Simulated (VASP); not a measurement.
A convergence study with VASP on Tc (hcp): one setting is varied, all else stays as given below, so the limit is that of these other settings. Each run relaxes cell and ions from the cell shown.

```
Tc
1.0
    1.37000    -2.37291     0.00000
    1.37000     2.37291     0.00000
    0.00000     0.00000     4.39000
Tc
2
Cartesian
  1.37000   0.79097   1.09750
  1.37000  -0.79097   3.29250
```

These are PBE GGA, VASP's PBE PAW potentials (set 64) (plane waves; VASP) values and carry that method's errors. The tightest run used: 550 eV cut-off, 20×20×11 Γ-centred mesh, first-order Methfessel-Paxton smearing of 0.10 eV, potentials Tc_pv.

| setting | relaxed volume (Å³/atom) | E (eV/atom) | irreducible k-points |
|---|---|---|---|
| 2×2×1 mesh | 13.654 | -11.0734 | 2 |
| 3×3×2 mesh | 14.894 | -9.9043 | 6 |
| 4×4×2 mesh | 14.492 | -10.3103 | 8 |

Task: These are the cheaper rows. Estimate the results at 20×20×11 mesh, and how far the last row shown lies from them.

Result: 
| quantity | tightest run | last row shown is off by |
|---|---|---|
| relaxed volume (Å³/atom) | 14.413 | 0.079 |
| E (eV/atom) | -10.3515 | 0.0412 |

The material is elemental Tc in the hcp structure.
